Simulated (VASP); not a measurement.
A 63-atom supercell of GaAs (zinc blende) holds Si on the As site with a neighbouring Ga vacancy in charge state -2. It is relaxed twice: without spin polarisation (0 μB, closed shell), and spin-polarised with the total moment held at 2 μB. A 0 μB state with opposed local moments was not tried. All values below come from PBE GGA, VASP's PBE PAW potentials (set 64) (plane waves; VASP). Numerical set-up: PREC = Normal, LREAL = Auto, ISYM = 0, NELECT = 254.0, EDIFF = 1E-5, 400 eV cut-off, 1×1×1 Γ-centred mesh, Gaussian smearing of 0.050 eV, potentials Ga As Si.

The cell is charged, with a uniform compensating background. The supercell is sampled at Γ alone, which is coarse: total energies, pressure and levels can be off, energies of defects by several tenths of an eV.

Task: Which of the two spin states lies lower in this Γ-only cell, and by how much?

Result: The closed-shell state with 0 μB lies lower in this cell, by 0.09 eV. This is less than the possible error of the Γ-only sampling, so the order isn't settled for an isolated defect.

The cell is a supercell with a defect, built from GaAs (zinc blende).
